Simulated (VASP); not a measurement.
Here is the system:

```xyz
2
Lattice="0.0000 2.4677 2.4677 2.4677 0.0000 2.4677 2.4677 2.4677 0.0000" Properties=species:S:1:pos:R:3 pbc="T T T"
Eu     0.0000     0.0000     0.0000
O      2.4677     2.4677     2.4677
```

Level of theory: r2SCAN meta-GGA, VASP's PBE PAW potentials (set 64) (plane waves; VASP 6.6.1). Numerical set-up: 520 eV cut-off, 10×10×10 Γ-centred mesh, tetrahedra with Blöchl corrections, potentials Eu_2 O.

The 4f electrons are frozen in the core of the lanthanide potential, so 4f levels, which can set the real gap, and their magnetism are missing.

### Question
Estimate the energy per atom (σ→0), band gap (over mesh and band path) with the smallest direct gap where there is one.

### Answer

The band gap (over mesh and band path) is 3.13 eV, the smallest direct gap (over mesh and band path) comes out as 3.13 eV and the energy per atom (σ→0) comes out as -20114 meV/atom.

The compound is EuO in the rock salt structure. It was relaxed first, which changed the volume by -11 %.
